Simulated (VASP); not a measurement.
# Li3MgOF3 (P4mm) in VASP: single point with LDA

Aim: the single point of Li3MgOF3 with LDA.

Everything below comes from runs of VASP 6.6.1. Logs are shortened: lines on timing, memory, paths and dates and some standing lists are left out, and cuts for length are marked.

**1. The cell of the first run**

The typed cell holds 8 atoms: a = 2.839 Å, b = 2.839 Å, c = 7.951 Å, α = 90.00°, β = 90.00°, γ = 90.00°.

**2. Single point, LDA**

File INCAR:

```
PREC = Accurate
ENCUT = 520
EDIFF = 1E-7
ISMEAR = 0
SIGMA = 0.01
LREAL = False
LASPH = True
NELM = 80
ALGO = Normal
ISIF = 2
LWAVE = False
LCHARG = False
GGA = CA
NBANDS = 29
LUSENCCL = False
```

File KPOINTS:

```
regular mesh
0
Gamma
  6 6 2
```

File POSCAR:

```
Li3MgOF3
1.0
    2.8393397145      0.0000000000      0.0000000000
    0.0000000000      2.8393397145      0.0000000000
    0.0000000000      0.0000000000      7.9507450672
Li F Mg O
3 3 1 1
Direct
    0.0000000000      0.0000000000      0.1287816612
    0.5000000000      0.5000000000      0.3749618514
    0.0000000000      0.0000000000      0.6210871720
    0.5000000000      0.5000000000      0.1348206115
    0.0000000000      0.0000000000      0.3750826624
    0.5000000000      0.5000000000      0.6152487143
    0.5000000000      0.5000000000      0.8749905694
    0.0000000000      0.0000000000      0.8750267578
```

Potentials or basis: VASP PAW LDA potentials, release 64 (Li_sv, F, Mg, O).

Run with:

```bash
$ cat potpaw_LDA.64/Li_sv/POTCAR potpaw_LDA.64/F/POTCAR potpaw_LDA.64/Mg/POTCAR potpaw_LDA.64/O/POTCAR > POTCAR
$ mpirun -np 1 vasp_std > vasp.out
```

OUTCAR:

```text
PREC = Accurate
   ENCUT = 520
   EDIFF = 1E-7
   ISMEAR = 0
   LREAL = False
   LASPH = True
   NELM = 80
   ISIF = 2
   GGA = CA

 ion  position               nearest neighbor table
   1  0.000  0.000  0.129-   5 1.96   4 2.01   4 2.01   4 2.01   4 2.01   8 2.02   7 2.85   7 2.85
                             7 2.85   7 2.85
   2  0.500  0.500  0.375-   4 1.91   6 1.91   5 2.01   5 2.01   5 2.01   5 2.01
   3  0.000  0.000  0.621-   5 1.96   6 2.01   6 2.01   6 2.01   6 2.01   8 2.02   7 2.85   7 2.85
                             7 2.85   7 2.85
   4  0.500  0.500  0.135-   2 1.91   1 2.01   1 2.01   1 2.01   1 2.01   7 2.07
   5  0.000  0.000  0.375-   3 1.96   1 1.96   2 2.01   2 2.01   2 2.01   2 2.01
   6  0.500  0.500  0.615-   2 1.91   3 2.01   3 2.01   3 2.01   3 2.01   7 2.07
   7  0.500  0.500  0.875-   8 2.01   8 2.01   8 2.01   8 2.01   6 2.07   4 2.07   1 2.85   1 2.85
                             1 2.85   1 2.85   3 2.85   3 2.85   3 2.85   3 2.85
   8  0.000  0.000  0.875-   7 2.01   7 2.01   7 2.01   7 2.01   1 2.02   3 2.02

  LATTYP: Found a simple tetragonal cell.
 ALAT       =     2.8393397145
 C/A-ratio  =     2.8002091566

  Lattice vectors:

 A1 = (   2.8393397145,   0.0000000000,   0.0000000000)
 A2 = (   0.0000000000,   2.8393397145,   0.0000000000)
 A3 = (   0.0000000000,   0.0000000000,   7.9507450672)

Analysis of symmetry for initial positions (statically):
=====================================================================
 Subroutine PRICEL returns:
 Original cell was already a primitive cell.

 Routine SETGRP: Setting up the symmetry group for a
 simple tetragonal supercell.

 Subroutine GETGRP returns: Found  8 space group operations
 (whereof  8 operations were pure point group operations)
 out of a pool of 16 trial point group operations.

The static configuration has the point symmetry C_4v.

Analysis of symmetry for dynamics (positions and initial velocities):
=====================================================================
 Subroutine PRICEL returns:
 Original cell was already a primitive cell.

 Routine SETGRP: Setting up the symmetry group for a
 simple tetragonal supercell.

 Subroutine GETGRP returns: Found  8 space group operations
 (whereof  8 operations were pure point group operations)
 out of a pool of 16 trial point group operations.

The dynamic configuration has the point symmetry C_4v.

 Subroutine INISYM returns: Found  8 space group operations
 (whereof  8 operations are pure point group operations),
 and found     1 'primitive' translations

----------------------------------------------------------------------------------------

                                     Primitive cell

  volume of cell :      64.0977

  direct lattice vectors                    reciprocal lattice vectors
     2.839339714  0.000000000  0.000000000     0.352194559  0.000000000  0.000000000
     0.000000000  2.839339714  0.000000000     0.000000000  0.352194559  0.000000000
     0.000000000  0.000000000  7.950745067     0.000000000  0.000000000  0.125774376

  length of vectors
     2.839339714  2.839339714  7.950745067     0.352194559  0.352194559  0.125774376

  position of ions in fractional coordinates (direct lattice)
     0.000000000  0.000000000  0.128781661
     0.500000000  0.500000000  0.374961851
     0.000000000  0.000000000  0.621087172
     0.500000000  0.500000000  0.134820611
     0.000000000  0.000000000  0.375082662
     0.500000000  0.500000000  0.615248714
     0.500000000  0.500000000  0.874990569
     0.000000000  0.000000000  0.875026758

  ion indices of the primitive-cell ions
   primitive index   ion index
                 1           1
                 2           2
                 3           3
                 4           4
                 5           5
                 6           6
                 7           7
                 8           8

----------------------------------------------------------------------------------------

 KPOINTS: regular mesh

Automatic generation of k-mesh.
 Grid dimensions read from file:
 generate k-points for:    6    6    2

 Generating k-lattice:

  Cartesian coordinates                     Fractional coordinates (reciprocal lattice)
     0.058699093  0.000000000  0.000000000     0.166666667  0.000000000  0.000000000
     0.000000000  0.058699093  0.000000000     0.000000000  0.166666667  0.000000000
     0.000000000  0.000000000  0.062887188     0.000000000  0.000000000  0.500000000

  Length of vectors
     0.058699093  0.058699093  0.062887188

  Shift w.r.t. Gamma in fractional coordinates (k-lattice)
     0.000000000  0.000000000  0.000000000

 Subroutine IBZKPT returns following result:
 ===========================================

 Found     20 irreducible k-points:

 Following reciprocal coordinates:
            Coordinates               Weight
  0.000000  0.000000  0.000000      1.000000
  0.166667  0.000000  0.000000      4.000000
  0.333333  0.000000  0.000000      4.000000
  0.500000  0.000000  0.000000      2.000000
  0.166667  0.166667  0.000000      4.000000
  0.333333  0.166667  0.000000      8.000000
[... 12 lines left out ...]
  0.500000  0.333333  0.500000      4.000000
  0.500000  0.500000  0.500000      1.000000
   k-points           NKPTS =     20   k-points in BZ     NKDIM =     20   number of bands    NBANDS=     29
   number of dos      NEDOS =    301   number of ions     NIONS =      8
   total plane-waves  NPLWV =  34560
   dimension x,y,z NGX =    24 NGY =   24 NGZ =   60
   dimension x,y,z NGXF=    48 NGYF=   48 NGZF=  120
   ions per type =               3   3   1   1
   NGX,Y,Z   is equivalent  to a cutoff of  14.05, 14.05, 12.55 a.u.
   NGXF,Y,Z  is equivalent  to a cutoff of  28.10, 28.10, 25.09 a.u.
 SYSTEM =  unknown system
   PREC   = accura    normal or accurate (medium, high low for compatibility)
   ISTART =      0    job   : 0-new  1-cont  2-samecut
   ICHARG =      2    charge: 1-file 2-atom 10-const
   ISPIN  =      1    spin polarized calculation?
   LNONCOLLINEAR =      F non collinear calculations
   LSORBIT =      F    spin-orbit coupling
   LASPH  =      T    aspherical Exc in radial PAW
   ENCUT  =  520.0 eV  38.22 Ry    6.18 a.u.   5.28  5.28 14.78*2*pi/ulx,y,z
   NELM   =     80;   NELMIN=  2; NELMDL= -5     # of ELM steps
   EDIFF  = 0.1E-06   stopping-criterion for ELM
   LREAL  =      F    real-space projection
   EDIFFG = 0.1E-05   stopping-criterion for IOM
   NSW    =      0    number of steps for IOM
   IBRION =     -1    ionic relax: 0-MD 1-quasi-New 2-CG
   NFREE  =      0    steps in history (QN), initial steepest desc. (CG)
   ISIF   =      2    stress and relaxation
   ISYM   =      2    0-nonsym 1-usesym 2-fastsym
   POTIM  = 0.5000    time-step for ionic-motion
   TEBEG  =    0.0;   TEEND  =   0.0 temperature during run
   PSTRESS=    0.0 pullay stress
   NELECT =      38.0000    total number of electrons
   NUPDOWN=      -1.0000    fix difference up-down
   EMIN   =  10.00;   EMAX   =-10.00  energy-range for DOS
   EFERMI =   0.00;   METHOD = LEGACY
   ISMEAR =     0;   SIGMA  =   0.01  broadening in eV -4-tet -1-fermi 0-gaus
   EFERMI_NEDOS =   21; number of points for ismear=-14 and -15
   IALGO  =     38    algorithm
   IMIX   =      4    mixing-type and parameters
     AMIX     =   0.40;   BMIX     =  1.00
     AMIX_MAG =   1.60;   BMIX_MAG =  1.00
  volume/ion in A,a.u.               =       8.01        54.07
  Fermi-wavevector in a.u.,A,eV,Ry     =   1.375272  2.598887 25.733683  1.891372
  Thomas-Fermi vector in A             =   2.500623
   LORBIT       =      0    0 simple, 1 ext, 2 COOP (PROOUT), +10 PAW based schemes
   GGA     = CA    functional components
   LHFCALC =     F    Hartree Fock is set to
   AEXX    =    0.0000 exact exchange contribution
   IVDW    =     0    specifies the selected vdW correction
   LEPSILON=     F    determine dielectric tensor
   LRPA    =     F    only Hartree local field effects (RPA)
 non-spin polarized calculation
 Gauss-broadening in eV      SIGMA  =   0.01
  energy-cutoff  :      520.00
  volume of cell :       64.10
 maximum number of plane-waves:      1750
 NGX is ok and might be reduce to    24
   NGX = 11   NGY = 11   NGZ = 29

 number of electron      38.0000022 magnetization

 Free energy of the ion-electron system (eV)
  ---------------------------------------------------
  ext. energy  EPLUGINS =         0.00000000
  ---------------------------------------------------
  free energy    TOTEN  =       -44.73827530 eV

  energy without entropy =      -44.73827530  energy(sigma->0) =      -44.73827530

 E-fermi :   2.1378     XC(G=0): -11.1941

 val. band max:        2.0386336885   @ k =   0.0000   0.0000   0.0000
 cond. band min:       8.3114189677   @ k =   0.0000   0.0000   0.0000
 fundamental gap:      6.2727852792
 Fermi energy:         2.1378268248

 k-point     1 :       0.0000    0.0000    0.0000
  band No.  band energies     occupation
      1     -40.1646      2.00000
      2     -40.0733      2.00000
      3     -40.0583      2.00000
      4     -20.3824      2.00000
      5     -20.2292      2.00000
      6     -19.6472      2.00000
[... 21 lines left out ...]
     28      18.4914      0.00000
     29      18.9685      0.00000

 k-point     2 :       0.1667    0.0000    0.0000
  band No.  band energies     occupation
      1     -40.1546      2.00000
      2     -40.0668      2.00000
      3     -40.0552      2.00000
      4     -20.3212      2.00000
      5     -20.1978      2.00000
      6     -19.6478      2.00000
[... 21 lines left out ...]
     28      18.4727      0.00000
     29      18.7062      0.00000

 k-point     3 :       0.3333    0.0000    0.0000
  band No.  band energies     occupation
      1     -40.1335      2.00000
      2     -40.0537      2.00000
      3     -40.0500      2.00000
      4     -20.1802      2.00000
      5     -20.1326      2.00000
      6     -19.6658      2.00000
[... 510 lines left out ...]
      5     -19.8801      2.00000
      6     -19.4928      2.00000
[... 21 lines left out ...]
     28      16.1346      0.00000
     29      17.6867      0.00000

 k-point    20 :       0.5000    0.5000    0.5000
  band No.  band energies     occupation
      1     -40.1024      2.00000
      2     -40.0283      2.00000
      3     -40.0262      2.00000
      4     -19.8559      2.00000
      5     -19.8126      2.00000
      6     -19.4243      2.00000
[... 21 lines left out ...]
     28      15.9992      0.00000
     29      16.9080      0.00000

------------------------ aborting loop because EDIFF is reached ----------------------------------------

  FORCE on cell =-STRESS in cart. coord.  units (eV):
  Direction    XX          YY          ZZ          XY          YZ          ZX
  --------------------------------------------------------------------------------------
  -------------------------------------------------------------------------------------
  Total       -0.2615597     -0.2615597     -0.3610793      0.0000000      0.0000000      0.0000000
  in kB       -6.5379084     -6.5379084     -9.0254878      0.0000000      0.0000000      0.0000000
  external PRESSURE =      -7.3671015 kB  Pullay stress =       0.0000000 kB

 VOLUME and BASIS-vectors are now :
 -----------------------------------------------------------------------------
  energy-cutoff  :      520.00
  volume of cell :       64.10
      direct lattice vectors                 reciprocal lattice vectors
     2.839339714  0.000000000  0.000000000     0.352194559  0.000000000  0.000000000
     0.000000000  2.839339714  0.000000000     0.000000000  0.352194559  0.000000000
     0.000000000  0.000000000  7.950745067     0.000000000  0.000000000  0.125774376

 POSITION                                       TOTAL-FORCE (eV/Angst)
 -----------------------------------------------------------------------------------
      0.00000      0.00000      1.02391         0.000000     -0.000000      0.000321
      1.41967      1.41967      2.98123         0.000000      0.000000      0.002771
      0.00000      0.00000      4.93811         0.000000      0.000000      0.004780
      1.41967      1.41967      1.07192         0.000000      0.000000     -0.049179
      0.00000      0.00000      2.98219         0.000000      0.000000     -0.004358
      1.41967      1.41967      4.89169        -0.000000     -0.000000      0.046241
      1.41967      1.41967      6.95683         0.000000      0.000000     -0.000780
      0.00000      0.00000      6.95711         0.000000      0.000000      0.000204
 -----------------------------------------------------------------------------------
    total drift:                                0.000000     -0.000000      0.000074

  FREE ENERGIE OF THE ION-ELECTRON SYSTEM (eV)
  ---------------------------------------------------
  free  energy   TOTEN  =       -44.7382753010 eV

  energy  without entropy=      -44.7382753010  energy(sigma->0) =      -44.73827530
```

Run time: 23 s. Hardware: 1 × NVIDIA H100 80GB with 1 thread of Intel Xeon Platinum 8481C at 2.70GHz (Sapphire Rapids), shared host; peak memory 1.2 GiB.

Results:

```yaml
Free_energy: -44.7383 eV
Largest_force: 0.049 eV/Å
Band_gap_on_the_k_mesh: 6.27 eV, direct
```

Forces in eV/Å, atoms in the order of the input:
```
Li   0.000  0.000  0.000
Li   0.000  0.000  0.003
Li   0.000  0.000  0.005
F    0.000  0.000 -0.049
F    0.000  0.000 -0.004
F    0.000  0.000  0.046
Mg   0.000  0.000 -0.001
O    0.000  0.000  0.000
```

Caveat: the cutoff is under 1.25 times the usual one of these potentials, so pressure, stress and relaxed cells hold a basis-set (Pulay) error.
